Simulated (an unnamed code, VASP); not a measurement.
# Cu (Cu wire along [111], 7 atoms a period): VASP beside the unnamed code

One calculation is typed for both programs; each brings its own data sets. How far apart do they land? Of the first pair: The structure shown is the start of the unnamed-code relaxation below; VASP solves that cell, so the two are compared at the walk's first step.

Main program and level: unnamed code; plane waves, with VASP 6.6.1 beside it; PBE.

## 1. Set-up

The cell holds 7 atoms: 7 Cu. Its edges and angles: a = 9.367 Å, b = 9.764 Å, c = 6.287 Å, α = 90.0°, β = 90.0°, γ = 90.0°. Vacuum lies along a and b. The structure's axis is c.

## 2. The unnamed code: relaxation, PBE

The unnamed code runs on its PAW soft_1 files.

The two programs are compared at the cell with which this relaxation starts, whose forces are those of its first step.

The input, input.yaml:

```yaml
crystal:
  lattice:
    - [9.367, 0.0, 0.0]
    - [0.0, 9.764, 0.0]
    - [0.0, 0.0, 6.2873444315]
  atoms:
    - { symbol: Cu, position: [0.499989197, 0.499993988, 0.0] }
    - { symbol: Cu, position: [0.362976407, 0.424105966, 0.333333333] }
    - { symbol: Cu, position: [0.499989197, 0.651770032, 0.333333333] }
    - { symbol: Cu, position: [0.637001987, 0.424105966, 0.333333333] }
    - { symbol: Cu, position: [0.362976407, 0.57588201, 0.666666667] }
    - { symbol: Cu, position: [0.499989197, 0.348217943, 0.666666667] }
    - { symbol: Cu, position: [0.637001987, 0.57588201, 0.666666667] }
kpoints:
  mp_grid: { grid: [1, 1, 13] }
scf:
  occupations: { method: fermi_dirac, width: 0.05 }
hamiltonian:
  xc: pbe
  pseudopotentials: { kind: paw, paw: { folder: soft_1 } }
relax:
  cell: { fix: [a, b, alpha, beta, gamma] }
  max_steps: 45
  f_tol: 0.03
```

Run with:

```console
$ dft run input.yaml --threads 4 --pin off --max-ram 16384MiB --backend cpu --events-out ev --progress --plain --runs-dir out
```

Numbers of over 12 decimals in the logs are rounded to 6 here.

The program printed:

```text
Engine: dft, x86_64-unknown-linux-gnu
Pseudopotentials: kind: paw
Pseudopotential: Cu, paw, valence charge 19, recommended cutoff 420 eV (normal), soft_1/Cu.paw
Functional definition: PBE
  parameter kappa = 0.804
  parameter beta = 0.066725
  exchange = pbe_x(kappa = kappa, mu = beta*pi^2/3)
  correlation = pbe_c(beta = beta)
Crystal: 7 atoms, lattice volume = 575.037 Å³
Basis set: ecut = 420 eV, 11235 PW (Γ), exchange–correlation on 128×144×90 points (8 copies of the dense FFT grid, shifted against one another)
Bands: 80, of which v1, the nominal top of the filled ones, is band 67 counted from 1 (66 counted from 0)
Symmetry: 4 space group operations
Space group: P2/m (ITA 10), of the structure as read, at distance tolerance 8.3e-5 Å
k-points: 7 of 13
Non-local potential: Cu, projectors of the file, l = 0: 3, l = 1: 2, l = 2: 3, l = 3: 1
PAW form: soft (Blöchl's): semilocal exchange-correlation on the pseudo side does not see the compensation charge
PAW one-centre angular grid: Cu, 590 points (default); XC on 64 Gauss nodes
Initial density: superposition of atomic densities (neutral atoms: chi_scale 0, normalization atom)
Initial wavefunctions: pseudopotential atomic-orbital guess
Functional: x = pbe(κ = 0.804, μ = 0.219515), c = pbe(β = 0.066725)
SCF iter   1: F=—  HF=-46369.923083 eV  |F-HF|=—  |Δ(HF+E_count)|=         —  Δρ=6.20e-2  dr2=1.54e1  ethr=3.10e-3  ⟨swp⟩=8.6  Hψ=2493  notcnv=0  defer=6
preconditioner: auto → LDOS  [metal: Δε(μ)=0.010 eV  Ē_g=4.806 eV  σ=0.050 eV  W_gap=0.05  n_scr=96 (ndim 8)  ℏωp=13.6 eV  f_vac=0.706  D(μ)=7.03/eV (n_scr^D=34)  β→1.0]
SCF iter   2: F=—  HF=-46377.232784 eV  |F-HF|=—  |Δ(HF+E_count)|=    7.31e0  Δρ=9.74e-2  dr2=3.33e1  ethr=3.10e-3  ⟨swp⟩=4.0  Hψ=1523  notcnv=0  defer=43  recentre
SCF iter   3: F=—  HF=-46367.181427 eV  |F-HF|=—  |Δ(HF+E_count)|=    1.01e1  Δρ=1.89e-2  dr2=1.42e0  ethr=3.10e-3  ⟨swp⟩=4.0  Hψ=1504  notcnv=0  defer=41
SCF iter   4: F=—  HF=-46366.928530 eV  |F-HF|=—  |Δ(HF+E_count)|=   2.53e-1  Δρ=2.52e-3  dr2=2.71e-2  ethr=1.07e-3  ⟨swp⟩=2.0  Hψ=959  notcnv=0  defer=41
SCF iter   5: F=—  HF=-46366.954020 eV  |F-HF|=—  |Δ(HF+E_count)|=   2.55e-2  Δρ=1.91e-3  dr2=1.82e-2  ethr=2.04e-5  ⟨swp⟩=2.0  Hψ=967  notcnv=0  defer=41
SCF iter   6: F=—  HF=-46366.957316 eV  |F-HF|=—  |Δ(HF+E_count)|=   3.30e-3  Δρ=9.40e-4  dr2=6.10e-3  ethr=1.37e-5  ⟨swp⟩=2.0  Hψ=834  notcnv=0  defer=41
SCF iter   7: F=—  HF=-46366.956964 eV  |F-HF|=—  |Δ(HF+E_count)|=   3.52e-4  Δρ=3.16e-4  dr2=5.88e-4  ethr=4.59e-6  ⟨swp⟩=2.0  Hψ=822  notcnv=0  defer=41
SCF iter   8: F=—  HF=-46366.957043 eV  |F-HF|=—  |Δ(HF+E_count)|=   7.90e-5  Δρ=1.91e-4  dr2=1.59e-4  ethr=4.42e-7  ⟨swp⟩=2.0  Hψ=780  notcnv=0  defer=41
SCF iter   9: F=—  HF=-46366.957043 eV  |F-HF|=—  |Δ(HF+E_count)|=   1.76e-7  Δρ=8.24e-5  dr2=2.73e-5  ethr=1.20e-7  ⟨swp⟩=2.0  Hψ=781  notcnv=0  defer=41
SCF iter  10: F=—  HF=-46366.957186 eV  |F-HF|=—  |Δ(HF+E_count)|=   1.44e-4  Δρ=1.83e-5  dr2=1.32e-6  ethr=2.05e-8  ⟨swp⟩=2.0  Hψ=790  notcnv=0  defer=41
SCF iter  11: F=—  HF=-46366.957192 eV  |F-HF|=—  |Δ(HF+E_count)|=   5.53e-6  Δρ=7.91e-6  dr2=3.51e-7  ethr=9.93e-10  ⟨swp⟩=2.0  Hψ=793  notcnv=0  defer=41
SCF iter  12: F=-46366.957192 eV  HF=-46366.957192 eV  |F-HF|=4.66e-10  |Δ(HF+E_count)|=   5.09e-8  Δρ=1.58e-6  dr2=1.67e-8  ethr=7.52e-11  ⟨swp⟩=4.0  Hψ=1796  notcnv=0
SCF 1 converged in 12 iterations: F = -46366.957192 eV  dr2 = 1.67e-8
  greatest PAW one-centre occupation: 1.000 electrons in one spin orbital (limit 2), on the Cu atom at site 4 (counted from 0), in its partial waves of l = 0
relax step   1: F+E_penalty+E_count = -46366.95719182 eV  Δ(F+E_penalty+E_count) = +0.000e0 eV  max|allowed force component| = 9.206e-1 eV/Å  Δτ_max = 0.0000 Å  P = -1.556 GPa  Ω = 575.037 Å³  fix = [a, b, alpha, beta, gamma]  reactions: a -1.041, b -1.069 GPa; alpha -0.004 GPa/rad  (12 SCF iters, dr2 threshold 1.00e-7 eV, accepted)
[...]
relax step   4: F+E_penalty+E_count = -46367.56734565 eV  Δ(F+E_penalty+E_count) = -2.761e-2 eV  max|allowed force component| = 2.728e-2 eV/Å  Δτ_max = 0.0300 Å  P = +0.054 GPa  Ω = 524.521 Å³  energy of the carried Pulay correction = +8.131e-3 eV  fix = [a, b, alpha, beta, gamma]  reactions: a +0.150, b +0.106 GPa; alpha -0.003 GPa/rad  (7 SCF iters, dr2 threshold 7.00e-7 eV, accepted)
[...]
relax step   5: F+E_penalty+E_count = -46367.57124391 eV  Δ(F+E_penalty+E_count) = -3.898e-3 eV  max|allowed force component| = 7.289e-3 eV/Å  Δτ_max = 0.0119 Å  P = +0.069 GPa  Ω = 518.989 Å³  energy of the carried Pulay correction = +9.101e-3 eV  fix = [a, b, alpha, beta, gamma]  reactions: a +0.127, b +0.083 GPa; alpha -0.005 GPa/rad  (8 SCF iters, dr2 threshold 2.24e-8 eV, accepted)
[...]
relax step   6: F+E_penalty+E_count = -46367.56185280 eV  Δ(F+E_penalty+E_count) = +9.391e-3 eV  max|allowed force component| = 7.139e-3 eV/Å  Δτ_max = 0.0000 Å  P = +0.066 GPa  Ω = 518.989 Å³  fix = [a, b, alpha, beta, gamma]  reactions: a +0.126, b +0.081 GPa; alpha -0.004 GPa/rad  stress off target by 1.01e-2 GPa on what of the cell is left free  SCF on the basis re-selected at this cell (its energy is not comparable with the rows above)  (10 SCF iters)
basis re-selected at this cell: Δ(F+E_penalty+E_count) = +9.391e-3 eV, ΔP = -0.003 GPa vs the last step (what re-selecting the basis moved, of the pressure what is left beyond the Pulay correction that the steps carried, after the strain that the cell walked since its last selection, with what the two solves' SCF thresholds leave and, on support functions, any second-order correction that the steps lacked; it is no measure of the basis error at this ecutwfc). The dense FFT grid was sized anew with the basis: this SCF ran on 64×72×40 points, the steps before it on 64×72×45, so part of this shift can come from that change (see relax.cell in the input reference). [rest of the remark cut]
SCF converged after 10 iterations
Free energy (F): -46367.561853 eV
Harris-Foulkes:  -46367.561853 eV  (|F-HF|=7.28e-12)
Internal energy: -46367.523289 eV  (E = F + TS)
E sigma→0 (E₀):  -46367.542571 eV
Entropy (-TS):   -0.038564 eV (-5.509 meV/atom)
Fermi energy:    -1.232823 eV
--- Per-component energies (eV) ---
  E_band       = -4779.870323
  E_kinetic    = 1830.638532
  E_local      = -86856.169972  (includes V_loc(G=0)·N_el)
  E_nonlocal   = 6291.213093
  E_hartree    = 39922.409642
  E_xc         = -466.804897
  E_vxc        = -601.151979  (∫ρ·V_xc dr)
  E_paw        = -12757.784714  (= ΣΔE_a)
  E_vpaw       = -5289.225640  (= ΣTr[D̂ρ^β])
  E_aug_tail   = 0.007020  (compensation charges beyond the density's cutoff)
  E_ewald      = 5668.968007
  E_smearing   = -0.038564  (= −TS)
  E_closure    = 0.000000  (closes the sum)
  Σ components = -46367.561853   (vs F -46367.561853, Δ=0.00e0)
--- Forces (eV/Å), atoms counted from 1 ---
  atom   1  Cu     0.00000000     0.00000000     0.00000000
  atom   2  Cu    -0.00666126    -0.00355523    -0.00669733
  atom   3  Cu     0.00000000     0.00713873    -0.00635267
  atom   4  Cu     0.00666126    -0.00355523    -0.00669733
  atom   5  Cu    -0.00666126     0.00355523     0.00669733
  atom   6  Cu    -0.00000000    -0.00713873     0.00635267
  atom   7  Cu     0.00666126     0.00355523     0.00669733
  max |Σ_I F_I| component: 1.73e-18 eV/Å
--- Stress (GPa, compression-positive) ---
        0.125964      -0.000000      -0.000000
       -0.000000       0.081369       0.004492
       -0.000000       0.004492      -0.010081
  P = ⅓ Tr σ = 0.0658 GPa (0.658 kbar)
--- Relaxed structure (5 steps of the walk, 5 accepted, 1 SCFs on fresh bases) ---
  F+E_penalty+E_count = -46367.56185280 eV   max|allowed force component| = 7.139e-3 eV/Å   (the final SCF, on the basis selected at the relaxed cell)
  cell:  # Å, volume = 518.9885 Å³
    - [9.367, 0, 0]
    - [0, 9.764, 0]
    - [0, 0, 5.674524]
  atoms:
    - { symbol: Cu, position: [0.499989, 0.5, 0] }
    - { symbol: Cu, position: [0.366214, 0.425631, 0.332143] }
    - { symbol: Cu, position: [0.499989, 0.648387, 0.331689] }
    - { symbol: Cu, position: [0.633764, 0.425631, 0.332143] }
    - { symbol: Cu, position: [0.366214, 0.574369, 0.667857] }
    - { symbol: Cu, position: [0.499989, 0.351613, 0.668311] }
    - { symbol: Cu, position: [0.633764, 0.574369, 0.667857] }
```

It took 24 s on 4 threads of Intel Xeon Platinum 8488C (Sapphire Rapids), shared host; peak memory 1.3 GiB.

## 3. VASP: single point, PBE, start cell, pair 1

The same cell, functional, mesh and smearing now go to VASP, with its own data sets.

Lines of VASP's logs that name or quote its potential files are left out.

The input, INCAR:

```
SYSTEM = Cu
PREC = Accurate
ENCUT = 520
EDIFF = 1E-06
NELM = 120
ISMEAR = -1
SIGMA = 0.05
LREAL = .FALSE.
ALGO = Normal
GGA = PE
NBANDS = 47
LASPH = .TRUE.
LORBIT = 11
LWAVE = .FALSE.
LCHARG = .FALSE.
ISIF = 2
GGA_COMPAT = .FALSE.
KPAR = 2
```

The input, POSCAR:

```
Cu
1.0
    9.3670000000      0.0000000000      0.0000000000
    0.0000000000      9.7640000000      0.0000000000
    0.0000000000      0.0000000000      6.2873440000
Cu
7
Direct
    0.4999892175      0.5000000000      0.0000000000
    0.3629764065      0.4241119418      0.3333332803
    0.4999892175      0.6517760139      0.3333332803
    0.6370020284      0.4241119418      0.3333332803
    0.3629764065      0.5758880582      0.6666667197
    0.4999892175      0.3482239861      0.6666667197
    0.6370020284      0.5758880582      0.6666667197
```

The input, KPOINTS:

```
Automatic mesh
0
Gamma
1 1 13
0 0 0
```

PAW data sets: Cu (PBE family, release 64).

Run with:

```console
$ mpirun -np 2 vasp_std
```

The program printed:

```text
[banner, memory and clock lines left out]
running    2 mpi-ranks, on    1 nodes
 distrk:  each k-point on    1 cores,    2 groups
 distr:  one band on    1 cores,    1 groups

 POSCAR found type information on POSCAR Cu
 POSCAR found :  1 types and       7 ions
 LDA part: xc-table for (Slater+PW92), standard interpolation
 POSCAR, INCAR and KPOINTS ok, starting setup
 FFT: planning ... GRIDC
 FFT: planning ... GRID_SOFT
 FFT: planning ... GRID
 WAVECAR not read
 entering main loop
       N       E                     dE             d eps       ncg     rms          rms(c)
DAV:   1     0.564109744925E+03    0.56411E+03   -0.27231E+04   658   0.143E+03
DAV:   2     0.983795461971E+01   -0.55427E+03   -0.52859E+03   658   0.339E+02
DAV:   3    -0.184567454895E+02   -0.28295E+02   -0.26769E+02   821   0.115E+02
DAV:   4    -0.198667909255E+02   -0.14100E+01   -0.14001E+01   766   0.318E+01
DAV:   5    -0.199286626936E+02   -0.61872E-01   -0.61817E-01   854   0.367E+00    0.128E+01
DAV:   6    -0.184604142252E+02    0.14682E+01   -0.38090E+01   777   0.864E+01    0.762E+00
DAV:   7    -0.169976136186E+02    0.14628E+01   -0.83776E+00   791   0.488E+01    0.154E+00
DAV:   8    -0.170100314711E+02   -0.12418E-01   -0.13743E+00   847   0.280E+01    0.175E+00
DAV:   9    -0.169755588972E+02    0.34473E-01   -0.30949E-01   991   0.155E+01    0.109E+00
DAV:  10    -0.169647812014E+02    0.10778E-01   -0.23586E-01   896   0.638E+00    0.464E-01
DAV:  11    -0.169615014747E+02    0.32797E-02   -0.16956E-02   880   0.396E+00    0.418E-01
DAV:  12    -0.169581966768E+02    0.33048E-02   -0.10674E-02   999   0.255E+00    0.187E-01
DAV:  13    -0.169585274104E+02   -0.33073E-03   -0.10148E-02   865   0.151E+00    0.107E-01
DAV:  14    -0.169589553868E+02   -0.42798E-03   -0.27900E-03   730   0.136E+00    0.490E-02
DAV:  15    -0.169590740863E+02   -0.11870E-03   -0.68709E-04   771   0.918E-01    0.251E-02
DAV:  16    -0.169593314444E+02   -0.25736E-03   -0.16908E-04   960   0.303E-01    0.188E-02
DAV:  17    -0.169594556561E+02   -0.12421E-03   -0.67273E-05   976   0.123E-01    0.741E-03
DAV:  18    -0.169595125583E+02   -0.56902E-04   -0.37423E-05   783   0.106E-01    0.137E-02
DAV:  19    -0.169595147728E+02   -0.22145E-05   -0.18718E-05   815   0.590E-02    0.257E-03
DAV:  20    -0.169595149828E+02   -0.21001E-06   -0.26582E-06   561   0.342E-02
   1 F= -.16959515E+02 E0= -.16933258E+02  d E =-.525139E-01
```

OUTCAR, selected parts (step 3):

```text
ion  position               nearest neighbor table
   1  0.500  0.500  0.000-   3 2.57   6 2.57   4 2.57   7 2.57   2 2.57   5 2.57
   2  0.363  0.424  0.333-   1 2.57   3 2.57   6 2.57   4 2.57   5 2.57
   3  0.500  0.652  0.333-   1 2.57   4 2.57   2 2.57   7 2.57   5 2.57
   4  0.637  0.424  0.333-   1 2.57   3 2.57   6 2.57   2 2.57   7 2.57
   5  0.363  0.576  0.667-   1 2.57   6 2.57   3 2.57   7 2.57   2 2.57
   6  0.500  0.348  0.667-   1 2.57   7 2.57   5 2.57   4 2.57   2 2.57
   7  0.637  0.576  0.667-   1 2.57   6 2.57   3 2.57   5 2.57   4 2.57

  LATTYP: Found a simple orthorhombic cell.
 ALAT       =     6.2873440000
 B/A-ratio  =     1.4898182762
 C/A-ratio  =     1.5529609959

 Subroutine GETGRP returns: Found  4 space group operations
 (whereof  2 operations were pure point group operations)

The static configuration has the point symmetry C_2 .
 The point group associated with its full space group is C_2h.

 Found      7 irreducible k-points:

   k-points           NKPTS =      7   k-points in BZ     NKDIM =      7   number of bands    NBANDS=     47

   dimension x,y,z NGX =    70 NGY =   80 NGZ =   48
   dimension x,y,z NGXF=   140 NGYF=  160 NGZF=   96

   ENCUT  =  520.0 eV  38.22 Ry    6.18 a.u.  17.42 18.15 11.69*2*pi/ulx,y,z

   NELECT =      77.0000    total number of electrons

 k-points in reciprocal lattice and weights: Automatic mesh
   0.00000000  0.00000000  0.00000000       0.077
   0.00000000  0.00000000  0.07692308       0.154
   0.00000000  0.00000000  0.15384615       0.154
   0.00000000  0.00000000  0.23076923       0.154
   0.00000000  0.00000000  0.30769231       0.154
   0.00000000  0.00000000  0.38461538       0.154
   0.00000000  0.00000000  0.46153846       0.154

 average (electrostatic) potential at core
       1 -73.1863       2 -72.9123       3 -72.9143       4 -72.9123       5 -72.9123
       6 -72.9143       7 -72.9123

 E-fermi :  -2.7899

 k-point     1 :       0.0000    0.0000    0.0000
  band No.  band energies     occupation
    ...
     35      -3.6856      2.00000
     36      -3.6856      2.00000
     37      -3.1152      1.99702
     38      -3.1067      1.99647
     39      -2.7949      1.05044
     40      -2.3527      0.00032
     41      -0.6585      0.00000
     42      -0.6096      0.00000
     43      -0.4417      0.00000
     44       0.7229      0.00000
    ...

 k-point     2 :       0.0000    0.0000    0.0769
  band No.  band energies     occupation
    ...
     35      -3.6863      2.00000
     36      -3.6863      2.00000
     37      -3.1034      1.99623
     38      -3.0949      1.99553
     39      -3.0336      1.98484
     40      -2.0397      0.00000
     41      -0.6582      0.00000
     42      -0.5909      0.00000
     43      -0.4626      0.00000
     44       0.2813      0.00000
    ...

 k-point     3 :       0.0000    0.0000    0.1538
  band No.  band energies     occupation
    ...
     35      -3.6876      2.00000
     36      -3.6876      2.00000
     37      -3.3244      1.99995
     38      -3.0666      1.99213
     39      -3.0581      1.99069
     40      -1.5347      0.00000
     41      -0.7074      0.00000
     42      -0.5893      0.00000
     43      -0.5195      0.00000
     44      -0.1137      0.00000
    ...

  Total       -3.7363846     -3.8253822     -9.0235077      0.0000000      0.0138968      0.0000000
  in kB      -10.4103813    -10.6583482    -25.1414583      0.0000000      0.0387195      0.0000000
  external PRESSURE =     -15.4033959 kB  Pullay stress =       0.0000000 kB

  energy-cutoff  :      520.00
  volume of cell :      575.04
      direct lattice vectors                 reciprocal lattice vectors
     9.367000000  0.000000000  0.000000000     0.106757767  0.000000000  0.000000000
     0.000000000  9.764000000  0.000000000     0.000000000  0.102417042  0.000000000
     0.000000000  0.000000000  6.287344000     0.000000000  0.000000000  0.159049672

 POSITION                                       TOTAL-FORCE (eV/Angst)
 -----------------------------------------------------------------------------------
      4.68340      4.88200      0.00000         0.000000     -0.000000     -0.000000
      3.40000      4.14103      2.09578         0.775705      0.439022      0.325431
      4.68340      6.36394      2.09578        -0.000000     -0.889181      0.324966
      5.96680      4.14103      2.09578        -0.775705      0.439022      0.325431
      3.40000      5.62297      4.19156         0.775705     -0.439022     -0.325431
      4.68340      3.40006      4.19156        -0.000000      0.889181     -0.324966
      5.96680      5.62297      4.19156        -0.775705     -0.439022     -0.325431
 -----------------------------------------------------------------------------------
    total drift:                               -0.000012     -0.000000     -0.000001

  FREE ENERGIE OF THE ION-ELECTRON SYSTEM (eV)
  ---------------------------------------------------
  free  energy   TOTEN  =       -16.9595149828 eV

  energy  without entropy=      -16.9070010497  energy(sigma->0) =      -16.93325802

 total charge
# of ion       s       p       d       tot
------------------------------------------
    1        0.438   0.202   9.207   9.848
    2        0.425   0.147   9.256   9.829
    3        0.425   0.147   9.256   9.828
    4        0.425   0.147   9.256   9.829
    5        0.425   0.147   9.256   9.829
    6        0.425   0.147   9.256   9.828
    7        0.425   0.147   9.256   9.829
--------------------------------------------------
tot          2.989   1.086  64.745  68.820

[... 3 further parts left out ...]
```

(Continued in part 2 of 2.)

[Lines on the potential files, build, host, timing and source positions are cut from VASP's logs without a mark.]

[Logs are printed without paths, hosts, clocks, repeated set-up lines and the standing remarks that a program may print on its own settings, such as how far it seeks lower states.]

[Hosts, paths, dates, database ids (printed as entryN), source tags and the programs' standing remarks are cut or masked in the printed files.]

[VASP runs that did not converge can be left out without a line of their own.]
